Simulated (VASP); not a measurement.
These are vdW-DF-cx, VASP's PBE PAW potentials (set 64) (plane waves; VASP) values and carry that method's errors.

A VASP calculation is set up with these files.

### INCAR
```
! general
SYSTEM   = MnSb
PREC     = Accurate
ENCUT    = 520   ! plane-wave cut-off (eV)
LREAL    = .FALSE.
LASPH    = .TRUE.   ! aspherical one-centre terms

! electronic loop
EDIFF    = 1E-7   ! SCF stop (eV)
NELM     = 100
ALGO     = Normal
LMAXMIX  = 4   ! l cut-off of mixed one-centre charges

! smearing
ISMEAR   = -5

! functional
GGA      = CX
LUSE_VDW = .TRUE.
AGGAC    = 0.0

! spin
ISPIN    = 2   ! spin-polarised
MAGMOM   = 2*2.9 2*-0.1

! ions
ISIF     = 2   ! forces and stress, cell fixed

! output
LWAVE    = .FALSE.
LCHARG   = .TRUE.
LORBIT   = 11   ! lm-projected
NEDOS    = 601   ! DOS grid

! other
LEFG     = .TRUE.
```

File KPOINTS:
```
Automatic mesh
0
Gamma
10 10 6
0 0 0
```

File POSCAR:
```
MnSb
1
    1.9998612494    -3.4638613666    -0.0000000000
    1.9998612494     3.4638613666     0.0000000000
    0.0000000000     0.0000000000     5.4676896982
Mn Sb
2 2
Direct
  1.0000000000   1.0000000000   0.5000000000
  1.0000000000   1.0000000000   0.0000000000
  0.3333330000   0.6666670000   0.2500000000
  0.6666670000   0.3333330000   0.7500000000
```

POTCAR, in this order: Mn_pv Sb (PBE.64 set). Program: vasp_std.

Output

File OUTCAR:
```
 ion  position               nearest neighbor table
   1  0.000  0.000  0.500-   3 2.68   4 2.68   4 2.68   3 2.68   4 2.68   3 2.68   2 2.73   2 2.73
  LATTYP: Found a hexagonal cell.
 ALAT       =     3.9997225634
 C/A-ratio  =     1.3670172397
 Subroutine PRICEL returns:
 Original cell was already a primitive cell.
 Subroutine GETGRP returns: Found 24 space group operations
The static configuration has the point symmetry D_3d.
 The point group associated with its full space group is D_6h.
The dynamic configuration has the point symmetry D_3d.
The overall configuration has the point symmetry D_3d.
 Subroutine INISYM returns: Found 24 space group operations
 Subroutine IBZKPT returns following result:
 Found     56 irreducible k-points:

 Following reciprocal coordinates:
            Coordinates               Weight
  0.000000  0.000000  0.000000      1.000000
  0.100000  0.000000  0.000000      6.000000
  0.200000  0.000000  0.000000      6.000000
  0.300000  0.000000  0.000000      6.000000
  0.400000 -0.000000  0.000000      6.000000
  0.500000 -0.000000  0.000000      3.000000
  0.100000  0.100000  0.000000      6.000000
...
```

**OSZICAR**
```
       N       E                     dE             d eps       ncg     rms          rms(c)
DAV:   1     0.325882112263E+03    0.32588E+03   -0.19084E+04  6264   0.146E+03
DAV:   2    -0.104803121352E+01   -0.32693E+03   -0.31680E+03  5744   0.399E+02
DAV:   3    -0.183074287584E+02   -0.17259E+02   -0.16646E+02  6792   0.993E+01
DAV:   4    -0.187049200071E+02   -0.39749E+00   -0.39606E+00  6110   0.145E+01
DAV:   5    -0.187127353211E+02   -0.78153E-02   -0.78156E-02  6678   0.242E+00    0.155E+01
DAV:   6    -0.200121548864E+02   -0.12994E+01   -0.33870E+01  6005   0.581E+01    0.187E+01
DAV:   7    -0.168075992825E+02    0.32046E+01   -0.14112E+01  5853   0.405E+01    0.574E+00
DAV:   8    -0.168501610411E+02   -0.42562E-01   -0.71005E-01  5800   0.458E+00    0.247E+00
DAV:   9    -0.168328937510E+02    0.17267E-01   -0.16286E-01  5972   0.361E+00    0.915E-01
DAV:  10    -0.168362378447E+02   -0.33441E-02   -0.10757E-02  6071   0.825E-01    0.587E-01
DAV:  11    -0.168370844188E+02   -0.84657E-03   -0.10228E-03  6194   0.246E-01    0.304E-01
DAV:  12    -0.168369431682E+02    0.14125E-03   -0.43833E-04  6225   0.175E-01    0.136E-01
DAV:  13    -0.168367992542E+02    0.14391E-03   -0.89720E-05  6429   0.724E-02    0.605E-02
DAV:  14    -0.168367468647E+02    0.52390E-04   -0.12476E-05  5911   0.223E-02    0.201E-02
DAV:  15    -0.168367390332E+02    0.78315E-05   -0.12970E-06  6105   0.106E-02    0.959E-03
DAV:  16    -0.168367338962E+02    0.51370E-05   -0.24235E-07  4471   0.367E-03    0.253E-03
DAV:  17    -0.168367356607E+02   -0.17645E-05   -0.66676E-08  2889   0.242E-03    0.103E-03
DAV:  18    -0.168367370042E+02   -0.13435E-05   -0.24487E-08  2866   0.118E-03    0.423E-04
DAV:  19    -0.168367376742E+02   -0.66997E-06   -0.58218E-09  2841   0.541E-04    0.199E-04
DAV:  20    -0.168367374518E+02    0.22242E-06   -0.73171E-10  2833   0.262E-04    0.123E-04
DAV:  21    -0.168367373250E+02    0.12670E-06   -0.30821E-10  2833   0.167E-04    0.433E-05
DAV:  22    -0.168367373402E+02   -0.15156E-07   -0.65859E-11  2831   0.795E-05
   1 F= -.16836737E+02 E0= -.16836737E+02  d E =0.000000E+00  mag=     5.6715
```

### OUTCAR
```
------------------------ aborting loop because EDIFF is reached ----------------------------------------
  FORCE on cell =-STRESS in cart. coord.  units (eV):
  Direction    XX          YY          ZZ          XY          YZ          ZX
  --------------------------------------------------------------------------------------
  Total       -0.0163363     -0.0163363      0.1794813      0.0000000      0.0000000      0.0000000
  in kB       -0.3455177     -0.3455178      3.7960808      0.0000000      0.0000000      0.0000000
  external PRESSURE =       1.0350151 kB  Pullay stress =       0.0000000 kB
  volume of cell :       75.75
      direct lattice vectors                 reciprocal lattice vectors
     1.999861249 -3.463861367  0.000000000     0.250017345 -0.144347578  0.000000000
     1.999861249  3.463861367  0.000000000     0.250017345  0.144347578  0.000000000
     0.000000000  0.000000000  5.467689698     0.000000000  0.000000000  0.182892603
 POSITION                                       TOTAL-FORCE (eV/Angst)
 -----------------------------------------------------------------------------------
      0.00000      0.00000      2.73384        -0.000000     -0.000000     -0.000000
      0.00000      0.00000      0.00000        -0.000000     -0.000000     -0.000000
      1.99986      1.15462      1.36692         0.000000     -0.000000     -0.000000
      1.99986     -1.15462      4.10077        -0.000000      0.000000      0.000000
 -----------------------------------------------------------------------------------
    total drift:                                0.000000      0.000000      0.000000
  FREE ENERGIE OF THE ION-ELECTRON SYSTEM (eV)
  ---------------------------------------------------
  free  energy   TOTEN  =       -16.8367373402 eV

  energy  without entropy=      -16.8367373402  energy(sigma->0) =      -16.83673734

 total charge

# of ion       s       p       d       tot
------------------------------------------
    1        0.298   6.260   5.146  11.704
    2        0.298   6.260   5.146  11.704
    3        1.124   1.316   0.061   2.500
    4        1.124   1.316   0.061   2.500
--------------------------------------------------
tot          2.843  15.152  10.414  28.408

 magnetization (x)

# of ion       s       p       d       tot
------------------------------------------
    1        0.026   0.026   2.811   2.863
    2        0.026   0.026   2.811   2.863
    3       -0.005  -0.110   0.006  -0.109
    4       -0.005  -0.110   0.006  -0.109
--------------------------------------------------
tot          0.042  -0.167   5.634   5.508

 Electric field gradients after diagonalization (V/A^2)
 (convention: |V_zz| > |V_xx| > |V_yy|)
----------------------------------------------------------------------
 ion       V_xx      V_yy      V_zz     asymmetry (V_yy - V_xx)/ V_zz
----------------------------------------------------------------------
   1      27.401    27.389   -54.790       0.000
   2      27.401    27.389   -54.790       0.000
   3     -29.506   -29.505    59.011       0.000
   4     -29.506   -29.505    59.011       0.000
```
(Selected blocks of OUTCAR.)

For a metal the tetrahedron method with Blöchl corrections gives inexact stress and forces.

The compound is MnSb in the NiAs type structure. It was relaxed first, which changed the volume by -11 %.
